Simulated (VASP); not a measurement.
G0W0@PBE gap of Si (diamond) on a 4×4×4 Γ-centred mesh, against NBANDS, at ENCUTGW = 200 and NOMEGA = 64; VASP with its GW potentials, 350 eV. The gap is the smallest on this mesh. Fit it as a straight line in 1/NBANDS.

```tsv
NBANDS	gap (eV)
96	1.144
144	1.174
224	1.202
320	1.226
```

**Question.** Fit the rows as the text says and predict the value at 448.

**Answer.** The line's intercept is 1.255 eV. The line misses the rows by up to 0.005 and gives 1.230 at 448. The run gave 1.209, -0.021 from the line, and below the gap at 320 bands. So the form doesn't hold that far, and the intercept can't be taken as the limit in NBANDS.

Left out are failed runs, those that VASP or the mesh makes unfit, and the lowest settings.

The compound is Si in the diamond structure. The cell was not relaxed at this level.
